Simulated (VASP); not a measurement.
Output of a VASP run:

### OSZICAR
```
       N       E                     dE             d eps       ncg     rms          rms(c)
DAV:   1     0.340993086413E+03    0.34099E+03   -0.22883E+04  6250   0.159E+03
DAV:   2     0.177874211929E+01   -0.33921E+03   -0.33286E+03  7456   0.367E+02
DAV:   3    -0.191482525879E+02   -0.20927E+02   -0.20855E+02  7258   0.984E+01
DAV:   4    -0.193359295584E+02   -0.18768E+00   -0.18746E+00  7689   0.998E+00
DAV:   5    -0.193378233035E+02   -0.18937E-02   -0.18930E-02  7461   0.893E-01    0.136E+01
DAV:   6    -0.163731694275E+02    0.29647E+01   -0.12664E+01  8497   0.380E+01    0.101E+01
DAV:   7    -0.163901800999E+02   -0.17011E-01   -0.14368E+00  6413   0.870E+00    0.682E+00
DAV:   8    -0.163585884361E+02    0.31592E-01   -0.44785E-01  7149   0.554E+00    0.132E+00
DAV:   9    -0.163318784712E+02    0.26710E-01   -0.14152E-01  6735   0.339E+00    0.162E-01
DAV:  10    -0.163331496902E+02   -0.12712E-02   -0.10236E-02  7223   0.966E-01    0.169E-01
DAV:  11    -0.163332017600E+02   -0.52070E-04   -0.21271E-04  7876   0.155E-01    0.823E-02
DAV:  12    -0.163333797240E+02   -0.17796E-03   -0.21337E-04  6364   0.129E-01    0.911E-03
DAV:  13    -0.163333841463E+02   -0.44222E-05   -0.26391E-05  7994   0.507E-02    0.148E-02
DAV:  14    -0.163333835533E+02    0.59302E-06   -0.17619E-06  4710   0.150E-02
   1 F= -.16333384E+02 E0= -.16333384E+02  d E =-.543603E-13
```

**OUTCAR**
```
------------------------ aborting loop because EDIFF is reached ----------------------------------------
  FORCE on cell =-STRESS in cart. coord.  units (eV):
  Direction    XX          YY          ZZ          XY          YZ          ZX
  --------------------------------------------------------------------------------------
  Total        1.6977731      1.6977212      1.6977625      0.0000006     -0.0000031     -0.0000002
  in kB       28.0289028     28.0280465     28.0287270      0.0000095     -0.0000505     -0.0000028
  external PRESSURE =      28.0285588 kB  Pullay stress =       0.0000000 kB
  volume of cell :       97.05
      direct lattice vectors                 reciprocal lattice vectors
     4.595450000  0.000000000  0.000000000     0.217606546  0.000000000  0.000000000
     0.000000000  4.595450000  0.000000000     0.000000000  0.217606546  0.000000000
     0.000000000  0.000000000  4.595450000     0.000000000  0.000000000  0.217606546
  FREE ENERGIE OF THE ION-ELECTRON SYSTEM (eV)
  ---------------------------------------------------
  free  energy   TOTEN  =       -16.3333835533 eV

  energy  without entropy=      -16.3333835533  energy(sigma->0) =      -16.33338355
```
(Selected blocks of OUTCAR.)

**POSCAR**
```
CsHgF3
1
    4.5954500000     0.0000000000     0.0000000000
    0.0000000000     4.5954500000     0.0000000000
    0.0000000000     0.0000000000     4.5954500000
Cs Hg F
1 1 3
Direct
  0.0000000000   0.0000000000   0.0000000000
  0.5000000000   0.5000000000   0.5000000000
  0.0000000000   0.5000000000   0.5000000000
  0.5000000000   0.0000000000   0.5000000000
  0.5000000000   0.5000000000   0.0000000000
```

**Question.** Reconstruct the remaining input files.

**Answer.** Several could match; the one computed here: the input of the run itself, PBE GGA, plane waves, VASP's PBE PAW potentials (set 64).

KPOINTS:
```
Automatic mesh
0
Gamma
 5 5 5
```

### INCAR
```
SYSTEM = CsHgF3
PREC = Accurate; ENCUT = 520; LREAL = .FALSE.
LASPH = .TRUE.; ISYM = -1
EDIFF = 1E-6; NELM = 100; ALGO = Normal
LMAXMIX = 6
ISMEAR = 0; SIGMA = 0.05
GGA = PE
ISIF = 2
LWAVE = .FALSE.; LCHARG = .FALSE.
```

POTCAR, in this order: Cs_sv Hg F (PBE.64 set). Program: vasp_std.

The structure comes from a computed database's CsHgF3 entry (Pm-3m); how it stands against other phases isn't given here. The cell was not relaxed at this level. The run is one of a series of settings (ISYM = -1 against the base run), some of them coarse on purpose.
